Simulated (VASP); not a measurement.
Output of a VASP run:

File OUTCAR:
```
 ion  position               nearest neighbor table
   1  0.000  0.000  0.000-   2 2.44   2 2.44   2 2.44   2 2.44   2 2.44   2 2.44
   2  0.500  0.500  0.500-   1 2.44   1 2.44   1 2.44   1 2.44   1 2.44   1 2.44
  LATTYP: Found a face centered cubic cell.
 ALAT       =     4.8800000000
 Subroutine PRICEL returns:
 Original cell was already a primitive cell.
 Subroutine GETGRP returns: Found 48 space group operations
The static configuration has the point symmetry O_h .
The dynamic configuration has the point symmetry O_h .
 Subroutine INISYM returns: Found 48 space group operations
 Subroutine IBZKPT returns following result:
 Found     29 irreducible k-points:

 Following reciprocal coordinates:
            Coordinates               Weight
  0.000000  0.000000  0.000000      1.000000
  0.125000  0.000000  0.000000      8.000000
  0.250000  0.000000  0.000000      8.000000
  0.375000  0.000000  0.000000      8.000000
  0.500000  0.000000  0.000000      4.000000
  0.125000  0.125000  0.000000      6.000000
  0.250000  0.125000  0.000000     24.000000
  0.375000  0.125000  0.000000     24.000000
  0.500000  0.125000  0.000000     24.000000
 -0.375000  0.125000  0.000000     24.000000
 -0.250000  0.125000  0.000000     24.000000
 -0.125000  0.125000  0.000000     12.000000
  0.250000  0.250000  0.000000      6.000000
  0.375000  0.250000  0.000000     24.000000
  0.500000  0.250000  0.000000     24.000000
 -0.375000  0.250000  0.000000     24.000000
 -0.250000  0.250000  0.000000     12.000000
  0.375000  0.375000  0.000000      6.000000
  0.500000  0.375000  0.000000     24.000000
 -0.375000  0.375000  0.000000     12.000000
  0.500000  0.500000  0.000000      3.000000
  0.375000  0.250000  0.125000     24.000000
  0.500000  0.250000  0.125000     48.000000
 -0.375000  0.250000  0.125000     24.000000
  0.500000  0.375000  0.125000     24.000000
 -0.375000  0.375000  0.125000     48.000000
 -0.250000  0.375000  0.125000     24.000000
 -0.375000  0.500000  0.125000     12.000000
 -0.250000  0.500000  0.250000      6.000000
   k-points           NKPTS =     29   k-points in BZ     NKDIM =     29   number of bands    NBANDS=     12
   number of dos      NEDOS =    301   number of ions     NIONS =      2
   total plane-waves  NPLWV =  21952
   dimension x,y,z NGX =    28 NGY =   28 NGZ =   28
   dimension x,y,z NGXF=    56 NGYF=   56 NGZF=   56
   ions per type =               1   1
   PREC   = accura    normal or accurate (medium, high low for compatibility)
   ISTART =      0    job   : 0-new  1-cont  2-samecut
   ICHARG =      2    charge: 1-file 2-atom 10-const
   ISPIN  =      1    spin polarized calculation?
   LNONCOLLINEAR =      F non collinear calculations
   LSORBIT =      F    spin-orbit coupling
   INIWAV =      1    electr: 0-lowe 1-rand  2-diag
   ENCUT  =  520.0 eV  38.22 Ry    6.18 a.u.   6.42  6.42  6.42*2*pi/ulx,y,z
   NELM   =    100;   NELMIN=  2; NELMDL= -5     # of ELM steps
   EDIFF  = 0.1E-05   stopping-criterion for ELM
   LREAL  =      F    real-space projection
   NLSPLINE    = F    spline interpolate recip. space projectors
   LMAXMIX     =    4 max onsite mixed and CHGCAR
   VOSKOWN=      0    Vosko Wilk Nusair interpolation
   EDIFFG = -.1E-01   stopping-criterion for IOM
   NSW    =     60    number of steps for IOM
   NBLOCK =      1;   KBLOCK =     60    inner block; outer block
   IBRION =      2    ionic relax: 0-MD 1-quasi-New 2-CG
   NFREE  =      1    steps in history (QN), initial steepest desc. (CG)
   ISIF   =      3    stress and relaxation
   ISYM   =      2    0-nonsym 1-usesym 2-fastsym
   TEIN   =    0.0    initial temperature
   TEBEG  =    0.0;   TEEND  =   0.0 temperature during run
   SMASS  =  -3.00    Nose mass-parameter (am)
   PSTRESS=    0.0 pullay stress
   NELECT =      16.0000    total number of electrons
   EFERMI =   0.00;   METHOD = LEGACY
   ISMEAR =     0;   SIGMA  =   0.05  broadening in eV -4-tet -1-fermi 0-gaus
   IALGO  =     38    algorithm
...
```

**OSZICAR**
```
       N       E                     dE             d eps       ncg     rms          rms(c)
DAV:   1     0.579444385057E+02    0.57944E+02   -0.88851E+03   704   0.135E+03
DAV:   2    -0.184312023382E+02   -0.76376E+02   -0.69586E+02   888   0.260E+02
DAV:   3    -0.218010659017E+02   -0.33699E+01   -0.33470E+01   900   0.488E+01
DAV:   4    -0.219181425613E+02   -0.11708E+00   -0.11704E+00   900   0.900E+00
DAV:   5    -0.219204687683E+02   -0.23262E-02   -0.23261E-02   896   0.104E+00    0.317E+01
DAV:   6    -0.184037856743E+02    0.35167E+01   -0.17960E+01   812   0.309E+01    0.327E+01
DAV:   7    -0.182432952003E+02    0.16049E+00   -0.13180E+00   868   0.876E+00    0.242E+01
DAV:   8    -0.182350064848E+02    0.82887E-02   -0.27406E-01   848   0.497E+00    0.883E+00
DAV:   9    -0.182232536162E+02    0.11753E-01   -0.43204E-02   832   0.180E+00    0.699E-01
DAV:  10    -0.182234029507E+02   -0.14933E-03   -0.73351E-04   888   0.277E-01    0.615E-01
DAV:  11    -0.182236122470E+02   -0.20930E-03   -0.83466E-04   788   0.321E-01    0.104E-01
DAV:  12    -0.182236017644E+02    0.10483E-04   -0.79385E-05   832   0.809E-02    0.121E-01
DAV:  13    -0.182236012400E+02    0.52445E-06   -0.27259E-06   768   0.169E-02
   1 F= -.18874294E+02 E0= -.18874286E+02  d E =-.188743E+02
       N       E                     dE             d eps       ncg     rms          rms(c)
DAV:   1    -0.182364859426E+02   -0.12884E-01   -0.54570E-01   960   0.639E+00    0.172E+00
DAV:   2    -0.182152793504E+02    0.21207E-01   -0.41769E-02   836   0.180E+00    0.697E-01
DAV:   3    -0.182108201749E+02    0.44592E-02   -0.25079E-02  1064   0.107E+00    0.768E-01
DAV:   4    -0.182109958201E+02   -0.17565E-03   -0.17800E-03   948   0.318E-01    0.512E-01
DAV:   5    -0.182117770707E+02   -0.78125E-03   -0.10456E-03  1108   0.186E-01    0.498E-02
DAV:   6    -0.182117925635E+02   -0.15493E-04   -0.10661E-04  1036   0.798E-02    0.504E-02
DAV:   7    -0.182118127093E+02   -0.20146E-04   -0.19950E-05   992   0.426E-02    0.267E-03
DAV:   8    -0.182118124918E+02    0.21749E-06   -0.11776E-06   572   0.854E-03
   2 F= -.18873918E+02 E0= -.18873898E+02  d E =0.375968E-03
       N       E                     dE             d eps       ncg     rms          rms(c)
DAV:   1    -0.182265156276E+02   -0.14703E-01   -0.16020E-01   956   0.346E+00    0.929E-01
DAV:   2    -0.182202792825E+02    0.62363E-02   -0.12657E-02   852   0.997E-01    0.389E-01
DAV:   3    -0.182189824486E+02    0.12968E-02   -0.79155E-03  1056   0.588E-01    0.420E-01
DAV:   4    -0.182190505084E+02   -0.68060E-04   -0.44227E-04   912   0.161E-01    0.283E-01
DAV:   5    -0.182192727502E+02   -0.22224E-03   -0.31466E-04  1116   0.104E-01    0.281E-02
DAV:   6    -0.182192776421E+02   -0.48919E-05   -0.33005E-05  1048   0.444E-02    0.286E-02
DAV:   7    -0.182192798337E+02   -0.21916E-05   -0.57633E-06   896   0.243E-02    0.203E-03
DAV:   8    -0.182192800240E+02   -0.19036E-06   -0.46411E-07   408   0.552E-03
   3 F= -.18875157E+02 E0= -.18875145E+02  d E =-.863069E-03
```

OUTCAR:
```
------------------------ aborting loop because EDIFF is reached ----------------------------------------
 Edisp (eV)   -0.65588
  FORCE on cell =-STRESS in cart. coord.  units (eV):
  Direction    XX          YY          ZZ          XY          YZ          ZX
  --------------------------------------------------------------------------------------
  Total      -0.00076    -0.00076    -0.00076     0.00000    -0.00000    -0.00000
  in kB      -0.04248    -0.04248    -0.04248     0.00000    -0.00000    -0.00000
  external pressure =       -0.04 kB  Pullay stress =        0.00 kB
  volume of cell :       28.83
      direct lattice vectors                 reciprocal lattice vectors
     0.000000000  2.433826288  2.433826288    -0.205437834  0.205437834  0.205437834
     2.433826288  0.000000000  2.433826288     0.205437834 -0.205437834  0.205437834
     2.433826288  2.433826288 -0.000000000     0.205437834  0.205437834 -0.205437834
 POSITION                                       TOTAL-FORCE (eV/Angst)
 -----------------------------------------------------------------------------------
      0.00000      0.00000      0.00000         0.000000     -0.000000     -0.000000
      2.43383      2.43383      2.43383        -0.000000      0.000000      0.000000
 -----------------------------------------------------------------------------------
    total drift:                                0.000000      0.000000      0.000000
  FREE ENERGIE OF THE ION-ELECTRON SYSTEM (eV)
  ---------------------------------------------------
  free  energy   TOTEN  =       -18.8751567186 eV

  energy  without entropy=      -18.8751328018  energy(sigma->0) =      -18.87514476

 reached required accuracy - stopping structural energy minimisation
```
(Selected blocks of OUTCAR.)

### POSCAR
```
YN
1
    0.0000000000     2.4400000000     2.4400000000
    2.4400000000     0.0000000000     2.4400000000
    2.4400000000     2.4400000000     0.0000000000
Y N
1 1
Direct
  0.0000000000   0.0000000000   0.0000000000
  0.5000000000   0.5000000000   0.5000000000
```

Question: Write an INCAR and KPOINTS that could have produced this output.

Answer: This is not unique; one that fits is the input of the run itself, PBE GGA with D3 dispersion (Becke-Johnson damping), plane waves, VASP's PBE PAW potentials (set 64).

KPOINTS:
```
Automatic mesh
0
Gamma
8 8 8
0 0 0
```

### INCAR
```
SYSTEM = YN
PREC = Accurate; ENCUT = 520; LREAL = .False.
LASPH = .True.
EDIFF = 1E-6; NELM = 100; ALGO = Normal
LMAXMIX = 4
ISMEAR = 0; SIGMA = 0.05
GGA = PE; IVDW = 12
IBRION = 2; NSW = 60; ISIF = 3
EDIFFG = -0.01
LWAVE = .False.; LCHARG = .False.
```

POTCAR, in this order: Y_sv N (PBE.64 set). Program: vasp_std.

The compound is YN in the rock salt structure. This run relaxes it. Symmetry was kept, so distortions that lower it aren't found.
